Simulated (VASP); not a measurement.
A cell of CuZn (CsCl type) near equilibrium:

```yaml
crystal:
  lattice:
    - [2.96056, 0.00000, 0.00000]
    - [0.00000, 2.96056, 0.00000]
    - [0.00000, 0.00000, 2.96056]
  atoms:
    - { symbol: Zn, position: [0.50000, 0.50000, 0.50000] }
    - { symbol: Cu, position: [0.00000, 0.00000, 0.00000] }
```

Method: PBE GGA, VASP's PBE PAW potentials (set 64) (plane waves; VASP 6.6.1).

```json
[
 {"run": "as it is", "ΔE (meV/atom)": "0.0", "σxx": "0.95", "σyy": "0.95", "σzz": "0.95", "largest shear component, with its sign (GPa)": "0.00", "largest force (eV/Å)": "0.000"},
 {"run": "after one change", "ΔE (meV/atom)": "44.0", "σxx": "3.76", "σyy": "3.76", "σzz": "1.59", "largest shear component, with its sign (GPa)": "0.00", "largest force (eV/Å)": "0.887"}
]
```
Stress is in GPa, positive when the cell is compressed.

### Question
Name the change that produced these shifts.
(A) atom 1 (Zn) moved by -0.100 Å along x
(B) atom 1 (Zn) moved by 0.150 Å along y
(C) atom 1 (Zn) moved by 0.200 Å along z
(D) uniaxial strain of -3.0 % along z

### Answer
C, atom 1 (Zn) moved by 0.200 Å along z

The compound is CuZn in the CsCl type structure. The electron count is odd and the run is not spin-polarised, which forces a metal.
